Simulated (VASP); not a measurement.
Consider the following.

```
CELL_PARAMETERS angstrom
      1.79057    -3.10135     0.00000
      1.79057     3.10135     0.00000
      0.00000     0.00000     5.31133
ATOMIC_POSITIONS crystal
  Mn 0.00000 0.00000 0.50000
  Mn 0.00000 0.00000 0.00000
  As 0.33333 0.66667 0.25000
  As 0.66667 0.33333 0.75000
```
Starting moments (μB, in the order of the record's atoms Mn Mn As As): 2.4 2.4 -0.1 -0.1.

Method: PBEsol GGA, VASP's PBE PAW potentials (set 64) (plane waves; VASP). Run with 520 eV cut-off, 11×11×7 Γ-centred mesh, tetrahedra with Blöchl corrections, potentials Mn_pv As.

The cores are frozen, which limits the accuracy of field gradients.

Problem. Give the principal components of the electric field gradient (V/Å²) and the asymmetry η at each nucleus.

Solution. 
| atom | Vxx | Vyy | Vzz | η |
|---|---|---|---|---|
| Mn1 | 23.0 | 23.0 | -45.9 | 0.00 |
| Mn2 | 23.0 | 23.0 | -45.9 | 0.00 |
| As3 | -14.9 | -14.9 | 29.8 | 0.00 |
| As4 | -14.9 | -14.9 | 29.8 | 0.00 |

The compound is MnAs in the NiAs type structure. It was relaxed first, which changed the volume by -14 %.
